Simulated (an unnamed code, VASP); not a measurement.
## Two plane-wave programs on Al2C3

```xyz
5
Lattice="4.3383 0.0000 0.0000 -2.1692 3.7571 0.0000 0.0000 0.0000 4.7774" Properties=species:S:1:pos:R:3 pbc="T T T"
Al    0.0000    0.0000    3.6451
Al    0.0000    0.0000    1.1323
C     2.1692    0.0000    0.0000
C    -1.0846    1.8786    0.0000
C     1.0846    1.8786    0.0000
```

Alike in both runs: task relaxation of cell and atoms; functional PBE; k mesh 6 × 6 × 4; occupations gaussian, width 0.1 eV; no spin polarisation.

|  | VASP | unnamed code |
| --- | --- | --- |
| version | VASP 6.6.1 | unnamed code |
| potentials or method | VASP PAW PBE potentials, release 64 (Al, C) | scalar-relativistic, plane waves, PAW |
| plane-wave cutoff (eV) | 600 | 420 |
| valence electrons in the cell | 18 | 18 |

VASP gave:

* gap on the k mesh at the Fermi level, each at its own relaxed structure (eV): none
* relaxed volume (Å³/atom): 11.53
* relaxed cell length with the largest relative difference (Å): 3.507
* energy change over the relaxation (meV/atom): -605

Problem. Which values does the unnamed code return?

Solution. gap on the k mesh at the Fermi level, each at its own relaxed structure (eV): none; relaxed volume (Å³/atom): 11.96; relaxed cell length with the largest relative difference (Å): 3.640; energy change over the relaxation (meV/atom): -601.

A gap of «none» marks a metal or a gap that the smearing closes.

Caveats: the volume moved by over 15 % (VASP).

Cost of the runs:

- unnamed code: 29 s of wall time on 1 thread of an Intel Xeon at 2.7 GHz, started by `dft run input.yaml --threads 1 --pin off --max-ram 2560MiB --backend cpu --events-out ev --progress --plain --runs-dir out`.

Each run was timed once on a host shared with other jobs, which can slow it. The unnamed code's time covers its whole relaxation, of 11 steps. The unnamed code was a development build.
